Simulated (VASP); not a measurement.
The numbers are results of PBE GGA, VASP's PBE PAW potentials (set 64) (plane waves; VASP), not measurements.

VASP ran on this input.

File KPOINTS:
```
Regular mesh
0
Gamma
6 6 6
```

INCAR:
```
SYSTEM = SrTe
PREC = Accurate; ENCUT = 350; LREAL = .FALSE.
LASPH = .TRUE.
EDIFF = 1E-6; NELM = 100; ALGO = Normal
LMAXMIX = 4
ISMEAR = 0; SIGMA = 0.05
GGA = PE
IBRION = 2; NSW = 60; ISIF = 3
EDIFFG = -0.01
LWAVE = .FALSE.; LCHARG = .FALSE.
```

File POSCAR:
```
SrTe
1
   -0.0000000000     3.3621291394     3.3621291394
    3.3621291394     0.0000000000     3.3621291394
    3.3621291394     3.3621291394     0.0000000000
Sr Te
1 1
Direct
  0.0000000000   0.0000000000   0.0000000000
  0.5000000000   0.5000000000   0.5000000000
```

POTCAR, in this order: Sr_sv Te (PBE.64 set). Program: vasp_std.

Output of the run:

File OUTCAR:
```
 ion  position               nearest neighbor table
   1  0.000  0.000  0.000-   2 3.36   2 3.36   2 3.36   2 3.36   2 3.36   2 3.36
   2  0.500  0.500  0.500-   1 3.36   1 3.36   1 3.36   1 3.36   1 3.36   1 3.36
  LATTYP: Found a face centered cubic cell.
 ALAT       =     6.7242582788
 Subroutine PRICEL returns:
 Original cell was already a primitive cell.
 Subroutine GETGRP returns: Found 48 space group operations
The static configuration has the point symmetry O_h .
The dynamic configuration has the point symmetry O_h .
 Subroutine INISYM returns: Found 48 space group operations
 Subroutine IBZKPT returns following result:
 Found     16 irreducible k-points:

 Following reciprocal coordinates:
            Coordinates               Weight
  0.000000  0.000000  0.000000      1.000000
  0.166667  0.000000  0.000000      8.000000
  0.333333  0.000000  0.000000      8.000000
  0.500000  0.000000  0.000000      4.000000
  0.166667  0.166667  0.000000      6.000000
  0.333333  0.166667  0.000000     24.000000
  0.500000  0.166667  0.000000     24.000000
 -0.333333  0.166667  0.000000     24.000000
 -0.166667  0.166667  0.000000     12.000000
...
```

OSZICAR:
```
       N       E                     dE             d eps       ncg     rms          rms(c)
DAV:   1     0.568248944769E+02    0.56825E+02   -0.55460E+03   384   0.842E+02
DAV:   2    -0.465443068191E+01   -0.61479E+02   -0.57728E+02   464   0.174E+02
DAV:   3    -0.820919105582E+01   -0.35548E+01   -0.35364E+01   552   0.387E+01
DAV:   4    -0.836366042210E+01   -0.15447E+00   -0.15434E+00   592   0.799E+00
DAV:   5    -0.836553652989E+01   -0.18761E-02   -0.18760E-02   528   0.940E-01    0.144E+01
DAV:   6    -0.826204371053E+01    0.10349E+00   -0.20550E-01   488   0.254E+00    0.874E+00
DAV:   7    -0.826641286867E+01   -0.43692E-02   -0.23084E-01   532   0.301E+00    0.966E-01
DAV:   8    -0.826567262305E+01    0.74025E-03   -0.27435E-02   468   0.798E-01    0.275E-01
DAV:   9    -0.826594941286E+01   -0.27679E-03   -0.95053E-04   508   0.235E-01    0.831E-02
DAV:  10    -0.826616099272E+01   -0.21158E-03   -0.17191E-04   480   0.921E-02    0.186E-02
DAV:  11    -0.826618872755E+01   -0.27735E-04   -0.31188E-05   472   0.374E-02    0.273E-02
DAV:  12    -0.826618957296E+01   -0.84541E-06   -0.20198E-06   528   0.823E-03
   1 F= -.82661896E+01 E0= -.82661896E+01  d E =-.826619E+01
```

### OUTCAR
```
------------------------ aborting loop because EDIFF is reached ----------------------------------------
  FORCE on cell =-STRESS in cart. coord.  units (eV):
  Direction    XX          YY          ZZ          XY          YZ          ZX
  --------------------------------------------------------------------------------------
  Total        0.0025562      0.0025562      0.0025562      0.0000000     -0.0000000      0.0000000
  in kB        0.0538797      0.0538797      0.0538797      0.0000000     -0.0000000      0.0000000
  external PRESSURE =       0.0538797 kB  Pullay stress =       0.0000000 kB
  volume of cell :       76.01
      direct lattice vectors                 reciprocal lattice vectors
     0.000000000  3.362129139  3.362129139    -0.148715287  0.148715287  0.148715287
     3.362129139  0.000000000  3.362129139     0.148715287 -0.148715287  0.148715287
     3.362129139  3.362129139  0.000000000     0.148715287  0.148715287 -0.148715287
 POSITION                                       TOTAL-FORCE (eV/Angst)
 -----------------------------------------------------------------------------------
      0.00000      0.00000      0.00000         0.000000     -0.000000      0.000000
      3.36213      3.36213      3.36213        -0.000000      0.000000     -0.000000
 -----------------------------------------------------------------------------------
    total drift:                               -0.000000      0.000000      0.000000
  FREE ENERGIE OF THE ION-ELECTRON SYSTEM (eV)
  ---------------------------------------------------
  free  energy   TOTEN  =        -8.2661895730 eV

  energy  without entropy=       -8.2661895730  energy(sigma->0) =       -8.26618957

 reached required accuracy - stopping structural energy minimisation
```
(Selected blocks of OUTCAR.)

The compound is SrTe in the rock salt structure. It was relaxed first. The start is the result of an earlier pass.
